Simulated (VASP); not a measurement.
All values below come from PBE GGA, VASP's PBE PAW potentials (set 64) (plane waves; VASP 6.6.1).

The input files of a VASP run:

### INCAR
```
SYSTEM = Li
PREC = Accurate; ENCUT = 620; LREAL = .False.
LASPH = .True.
EDIFF = 1E-6; NELM = 100; ALGO = Normal
ISMEAR = 1; SIGMA = 0.1
GGA = PE
IBRION = 2; NSW = 40; ISIF = 3
EDIFFG = -0.02; PSTRESS = 450
LWAVE = .False.; LCHARG = .False.
```

### POSCAR
```
Li
1.0
 -1.3044116135   1.3044116135   1.3044116135
  1.3044116135  -1.3044116135   1.3044116135
  1.3044116135   1.3044116135  -1.3044116135
Li
1
direct
  0.0000000000   0.0000000000   0.0000000000
```

**KPOINTS**
```
Automatic mesh
0
Gamma
19 19 19
0 0 0
```

POTCAR, in this order: Li_sv (PBE.64 set). Program: vasp_std.

The resulting files:

**OUTCAR**
```
 ion  position               nearest neighbor table
   1  0.000  0.000  0.000-
  LATTYP: Found a body centered cubic cell.
 ALAT       =     2.6088232270
 Subroutine PRICEL returns:
 Original cell was already a primitive cell.
 Subroutine GETGRP returns: Found 48 space group operations
The static configuration has the point symmetry O_h .
The dynamic configuration has the point symmetry O_h .
 Subroutine INISYM returns: Found 48 space group operations
 Subroutine IBZKPT returns following result:
 Found    220 irreducible k-points:

 Following reciprocal coordinates:
            Coordinates               Weight
  0.000000  0.000000  0.000000      1.000000
  0.052632  0.000000  0.000000     12.000000
  0.105263  0.000000  0.000000     12.000000
  0.157895  0.000000  0.000000     12.000000
  0.210526  0.000000  0.000000     12.000000
  0.263158  0.000000  0.000000     12.000000
  0.315789  0.000000  0.000000     12.000000
  0.368421  0.000000  0.000000     12.000000
  0.421053  0.000000  0.000000     12.000000
  0.473684  0.000000  0.000000     12.000000
  0.052632  0.052632  0.000000     24.000000
  0.105263  0.052632 -0.000000     48.000000
  0.157895  0.052632  0.000000     48.000000
  0.210526  0.052632  0.000000     48.000000
  0.263158  0.052632  0.000000     48.000000
  0.315789  0.052632  0.000000     48.000000
  0.368421  0.052632  0.000000     48.000000
  0.421053  0.052632  0.000000     48.000000
  0.473684  0.052632  0.000000     24.000000
  0.105263  0.105263  0.000000     24.000000
  0.157895  0.105263  0.000000     48.000000
  0.210526  0.105263 -0.000000     48.000000
  0.263158  0.105263 -0.000000     48.000000
  0.315789  0.105263  0.000000     48.000000
  0.368421  0.105263  0.000000     48.000000
...
```

OSZICAR:
```
       N       E                     dE             d eps       ncg     rms          rms(c)
DAV:   1     0.174031035257E+01    0.17403E+01   -0.97045E+02  2310   0.530E+02
DAV:   2    -0.921207115547E+00   -0.26615E+01   -0.24395E+01  3130   0.594E+01
DAV:   3    -0.988259449477E+00   -0.67052E-01   -0.66839E-01  2560   0.781E+00
DAV:   4    -0.989773050386E+00   -0.15136E-02   -0.15136E-02  2960   0.714E-01
DAV:   5    -0.989777369880E+00   -0.43195E-05   -0.43194E-05  2725   0.337E-02    0.131E+00
DAV:   6    -0.100890282079E+01   -0.19125E-01   -0.37434E-03  2395   0.492E-01    0.840E-01
DAV:   7    -0.102284577854E+01   -0.13943E-01   -0.14856E-02  2255   0.103E+00    0.402E-02
DAV:   8    -0.102282909297E+01    0.16686E-04   -0.11932E-04  2640   0.115E-01    0.132E-02
DAV:   9    -0.102283421484E+01   -0.51219E-05   -0.11210E-05  2415   0.484E-02    0.104E-03
DAV:  10    -0.102283384835E+01    0.36650E-06   -0.36478E-07  3085   0.655E-03
   1 F= 0.14706462E+01 E0= 0.14706119E+01  d E =0.147065E+01
```

File OUTCAR:
```
------------------------ aborting loop because EDIFF is reached ----------------------------------------
  FORCE on cell =-STRESS in cart. coord.  units (eV):
  Direction    XX          YY          ZZ          XY          YZ          ZX
  --------------------------------------------------------------------------------------
  Total        2.5067596      2.5067596      2.5067596      0.0000000      0.0000000     -0.0000000
  in kB      452.3965741    452.3965741    452.3965741      0.0000000      0.0000000     -0.0000000
  external PRESSURE =       2.3965741 kB  Pullay stress =     450.0000000 kB
  volume of cell :        8.88
      direct lattice vectors                 reciprocal lattice vectors
    -1.304411613  1.304411613  1.304411613     0.000000000  0.383314588  0.383314588
     1.304411613 -1.304411613  1.304411613     0.383314588  0.000000000  0.383314588
     1.304411613  1.304411613 -1.304411613     0.383314588  0.383314588  0.000000000
 POSITION                                       TOTAL-FORCE (eV/Angst)
 -----------------------------------------------------------------------------------
      0.00000      0.00000      0.00000         0.000000     -0.000000      0.000000
 -----------------------------------------------------------------------------------
    total drift:                                0.000000     -0.000000      0.000000
  FREE ENERGIE OF THE ION-ELECTRON SYSTEM (eV)
  ---------------------------------------------------
  free  energy   TOTEN  =        -1.0228338483 eV

  energy  without entropy=       -1.0229367553  energy(sigma->0) =       -1.02286815
  enthalpy is  TOTEN    =         1.4706461742 eV   P V=        2.4934800225

 reached required accuracy - stopping structural energy minimisation
```
(Selected blocks of OUTCAR.)

The crystal is Li, held by symmetry in the bcc structure. It was relaxed first under an external pressure of 45 GPa, where bcc is no longer lithium's stable phase.
